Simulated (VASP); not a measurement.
OSZICAR of a VASP run on SnS2 (1T layered):

File OSZICAR:
```
       N       E                     dE             d eps       ncg     rms          rms(c)
DAV:   1     0.200290468501E+03    0.20029E+03   -0.12639E+04   952   0.182E+03
DAV:   2     0.847578803490E+01   -0.19181E+03   -0.18789E+03  1033   0.416E+02
DAV:   3    -0.129079881903E+02   -0.21384E+02   -0.20567E+02  1249   0.125E+02
DAV:   4    -0.135394788580E+02   -0.63149E+00   -0.63082E+00  1209   0.226E+01
DAV:   5    -0.135557417995E+02   -0.16263E-01   -0.16261E-01  1483   0.361E+00    0.914E+00
DAV:   6    -0.130880877991E+02    0.46765E+00   -0.11741E+00  1426   0.124E+01    0.658E+00
DAV:   7    -0.130631019232E+02    0.24986E-01   -0.30137E-01  1276   0.386E+00    0.206E+00
DAV:   8    -0.130625386716E+02    0.56325E-03   -0.27831E-02  1216   0.181E+00    0.670E-01
DAV:   9    -0.130629448448E+02   -0.40617E-03   -0.25103E-03  1212   0.409E-01    0.149E-01
DAV:  10    -0.130629364799E+02    0.83649E-05   -0.32342E-04  1370   0.159E-01    0.769E-02
DAV:  11    -0.130629870294E+02   -0.50549E-04   -0.72872E-05  1120   0.571E-02    0.155E-02
DAV:  12    -0.130629896956E+02   -0.26662E-05   -0.37370E-06  1317   0.151E-02    0.165E-02
DAV:  13    -0.130629913022E+02   -0.16067E-05   -0.34186E-06  1034   0.147E-02    0.322E-03
DAV:  14    -0.130629913044E+02   -0.21237E-08   -0.88944E-08   717   0.247E-03
   1 F= -.90816521E+01 E0= -.90816521E+01  d E =-.908165E+01
       N       E                     dE             d eps       ncg     rms          rms(c)
DAV:   1    -0.143352568095E+02   -0.12723E+01   -0.36472E+01  1217   0.937E+01    0.855E+00
DAV:   2    -0.130291048648E+02    0.13062E+01   -0.25758E+00  1263   0.344E+01    0.363E+00
DAV:   3    -0.126819021700E+02    0.34720E+00   -0.95935E-01  1225   0.181E+01    0.101E+00
DAV:   4    -0.126772596648E+02    0.46425E-02   -0.51504E-02  1045   0.230E+00    0.685E-01
DAV:   5    -0.126726441564E+02    0.46155E-02   -0.54909E-03  1536   0.859E-01    0.124E-01
DAV:   6    -0.126724101381E+02    0.23402E-03   -0.61775E-04  1354   0.236E-01    0.517E-02
DAV:   7    -0.126724133567E+02   -0.32187E-05   -0.56767E-05  1270   0.576E-02    0.304E-02
DAV:   8    -0.126724129728E+02    0.38396E-06   -0.68692E-06  1130   0.261E-02
   2 F= -.90643722E+01 E0= -.90643722E+01  d E =0.172799E-01
       N       E                     dE             d eps       ncg     rms          rms(c)
DAV:   1    -0.133812254486E+02   -0.70881E+00   -0.11398E+01  1232   0.635E+01    0.418E+00
DAV:   2    -0.130407922909E+02    0.34043E+00   -0.63175E-01  1249   0.145E+01    0.193E+00
DAV:   3    -0.129348609704E+02    0.10593E+00   -0.31983E-01  1215   0.973E+00    0.449E-01
DAV:   4    -0.129337365693E+02    0.11244E-02   -0.16413E-02  1042   0.141E+00    0.264E-01
DAV:   5    -0.129322784927E+02    0.14581E-02   -0.12204E-03  1497   0.384E-01    0.877E-02
DAV:   6    -0.129321209503E+02    0.15754E-03   -0.16653E-04  1132   0.147E-01    0.220E-02
DAV:   7    -0.129321204745E+02    0.47581E-06   -0.10233E-05  1407   0.265E-02    0.127E-02
DAV:   8    -0.129321221246E+02   -0.16501E-05   -0.32931E-06   972   0.250E-02    0.261E-03
DAV:   9    -0.129321224851E+02   -0.36048E-06   -0.29999E-07   596   0.800E-03
   3 F= -.91289093E+01 E0= -.91289093E+01  d E =-.472572E-01
       N       E                     dE             d eps       ncg     rms          rms(c)
DAV:   1    -0.129231998213E+02    0.89223E-02   -0.11805E+00  1075   0.108E+01    0.695E-01
DAV:   2    -0.129169416713E+02    0.62582E-02   -0.56410E-02  1257   0.279E+00    0.345E-01
DAV:   3    -0.129143521767E+02    0.25895E-02   -0.55717E-03  1233   0.122E+00    0.135E-01
DAV:   4    -0.129141334210E+02    0.21876E-03   -0.10189E-03  1449   0.389E-01    0.755E-02
DAV:   5    -0.129141249327E+02    0.84884E-05   -0.39285E-05  1203   0.539E-02    0.372E-02
DAV:   6    -0.129141230136E+02    0.19191E-05   -0.92494E-06  1480   0.450E-02    0.841E-03
DAV:   7    -0.129141242294E+02   -0.12158E-05   -0.15247E-06   772   0.158E-02    0.344E-03
DAV:   8    -0.129141243574E+02   -0.12798E-06   -0.13633E-07   565   0.438E-03
   4 F= -.91432777E+01 E0= -.91432777E+01  d E =-.143684E-01
       N       E                     dE             d eps       ncg     rms          rms(c)
DAV:   1    -0.128964457648E+02    0.17678E-01   -0.40691E+00  1075   0.199E+01    0.131E+00
DAV:   2    -0.128743464305E+02    0.22099E-01   -0.19507E-01  1286   0.520E+00    0.633E-01
DAV:   3    -0.128652921082E+02    0.90543E-02   -0.20417E-02  1184   0.237E+00    0.238E-01
DAV:   4    -0.128646813978E+02    0.61071E-03   -0.32976E-03  1434   0.651E-01    0.149E-01
DAV:   5    -0.128646478235E+02    0.33574E-04   -0.10424E-04  1187   0.857E-02    0.878E-02
DAV:   6    -0.128646232933E+02    0.24530E-04   -0.41930E-05  1471   0.101E-01    0.169E-02
DAV:   7    -0.128646255497E+02   -0.22565E-05   -0.67315E-06  1127   0.327E-02    0.744E-03
DAV:   8    -0.128646256327E+02   -0.82958E-07   -0.37411E-07   617   0.596E-03
   5 F= -.91533935E+01 E0= -.91533935E+01  d E =-.244842E-01
       N       E                     dE             d eps       ncg     rms          rms(c)
DAV:   1    -0.128777683850E+02   -0.13143E-01   -0.14674E+00   983   0.963E+00    0.105E+00
DAV:   2    -0.128628595302E+02    0.14909E-01   -0.10234E-01  1196   0.361E+00    0.572E-01
DAV:   3    -0.128562523943E+02    0.66071E-02   -0.11130E-02  1240   0.126E+00    0.290E-01
DAV:   4    -0.128550954673E+02    0.11569E-02   -0.25097E-03  1358   0.677E-01    0.981E-02
DAV:   5    -0.128550607156E+02    0.34752E-04   -0.36909E-04  1424   0.193E-01    0.521E-02
DAV:   6    -0.128550604240E+02    0.29153E-06   -0.60102E-05  1101   0.600E-02    0.830E-03
DAV:   7    -0.128550606277E+02   -0.20362E-06   -0.75698E-06  1142   0.246E-02
   6 F= -.91602538E+01 E0= -.91602538E+01  d E =-.686030E-02
       N       E                     dE             d eps       ncg     rms          rms(c)
DAV:   1    -0.128600884163E+02   -0.50280E-02   -0.11818E+00   985   0.871E+00    0.945E-01
DAV:   2    -0.128482258415E+02    0.11863E-01   -0.80665E-02  1197   0.321E+00    0.517E-01
DAV:   3    -0.128428668914E+02    0.53590E-02   -0.89702E-03  1225   0.117E+00    0.261E-01
DAV:   4    -0.128419531141E+02    0.91378E-03   -0.20180E-03  1364   0.606E-01    0.870E-02
DAV:   5    -0.128419266410E+02    0.26473E-04   -0.29631E-04  1418   0.172E-01    0.461E-02
DAV:   6    -0.128419265186E+02    0.12230E-06   -0.47087E-05  1136   0.537E-02    0.713E-03
DAV:   7    -0.128419267844E+02   -0.26577E-06   -0.58952E-06  1077   0.216E-02
   7 F= -.91623392E+01 E0= -.91623392E+01  d E =-.894567E-02
       N       E                     dE             d eps       ncg     rms          rms(c)
DAV:   1    -0.128411534359E+02    0.77308E-03   -0.34335E-03   995   0.477E-01    0.492E-02
DAV:   2    -0.128411182643E+02    0.35172E-04   -0.22788E-04  1202   0.195E-01    0.287E-02
DAV:   3    -0.128411032161E+02    0.15048E-04   -0.27374E-05  1214   0.695E-02    0.147E-02
DAV:   4    -0.128411011146E+02    0.21014E-05   -0.64502E-06  1322   0.327E-02    0.439E-03
DAV:   5    -0.128411011835E+02   -0.68878E-07   -0.72804E-07   554   0.102E-02
   8 F= -.91623452E+01 E0= -.91623452E+01  d E =-.895175E-02
       N       E                     dE             d eps       ncg     rms          rms(c)
DAV:   1    -0.128707229644E+02   -0.29622E-01   -0.16321E-01  1233   0.690E+00    0.511E-01
DAV:   2    -0.128656551905E+02    0.50678E-02   -0.94463E-03  1257   0.176E+00    0.231E-01
DAV:   3    -0.128641779987E+02    0.14772E-02   -0.45241E-03  1225   0.115E+00    0.571E-02
DAV:   4    -0.128641491767E+02    0.28822E-04   -0.25390E-04  1027   0.165E-01    0.307E-02
DAV:   5    -0.128641259754E+02    0.23201E-04   -0.16290E-05  1505   0.559E-02    0.129E-02
DAV:   6    -0.128641218612E+02    0.41142E-05   -0.20021E-06   713   0.185E-02    0.255E-03
DAV:   7    -0.128641216966E+02    0.16462E-06   -0.31728E-07   546   0.807E-03
   9 F= -.91620968E+01 E0= -.91620968E+01  d E =0.248401E-03
       N       E                     dE             d eps       ncg     rms          rms(c)
DAV:   1    -0.128521028472E+02    0.12019E-01   -0.68609E-02  1232   0.441E+00    0.334E-01
DAV:   2    -0.128499337570E+02    0.21691E-02   -0.40347E-03  1265   0.116E+00    0.150E-01
DAV:   3    -0.128493153649E+02    0.61839E-03   -0.18989E-03  1227   0.749E-01    0.376E-02
DAV:   4    -0.128493136025E+02    0.17624E-05   -0.10673E-04  1026   0.107E-01    0.206E-02
DAV:   5    -0.128493117666E+02    0.18358E-05   -0.69993E-06  1499   0.363E-02    0.836E-03
DAV:   6    -0.128493130872E+02   -0.13206E-05   -0.79385E-07   576   0.115E-02    0.171E-03
DAV:   7    -0.128493132036E+02   -0.11639E-06   -0.12358E-07   509   0.488E-03
  10 F= -.91624458E+01 E0= -.91624458E+01  d E =-.100604E-03
       N       E                     dE             d eps       ncg     rms          rms(c)
DAV:   1    -0.128506382843E+02   -0.13252E-02   -0.69864E-03   978   0.653E-01    0.574E-02
DAV:   2    -0.128505992754E+02    0.39009E-04   -0.48185E-04  1312   0.206E-01    0.309E-02
DAV:   3    -0.128505834811E+02    0.15794E-04   -0.34959E-05  1149   0.822E-02    0.172E-02
DAV:   4    -0.128505791965E+02    0.42846E-05   -0.61993E-06  1391   0.382E-02    0.539E-03
DAV:   5    -0.128505786882E+02    0.50832E-06   -0.65575E-07   552   0.111E-02
  11 F= -.91624939E+01 E0= -.91624939E+01  d E =-.480951E-04
```

Q: Which electronic solver shows in the log?

A: It is blocked Davidson (ALGO = Normal, or the opening steps of other solvers). The INCAR had ALGO = Normal.

Q: Can the final energy be trusted as converged?

A: The run converged. It stopped with EDIFF = 1E-6, NELM = 100, NSW = 40 and EDIFFG = -0.02 after 11 ionic steps (PBE GGA, plane waves, VASP's PBE PAW potentials (set 64)). Energy and stress use the plane-wave basis of the starting cell. Without a dispersion term in the relaxation, distances and binding between the weakly bound layers, chains or molecules are unreliable, and so is what depends on them.

The compound is SnS2 in the 1T layered structure. This run relaxes it under an external pressure of 10 GPa, so the F and E0 on the ionic-step lines are enthalpies that include the pV term, while the DAV lines give the energy without it. Symmetry was kept, so distortions that lower it aren't found.
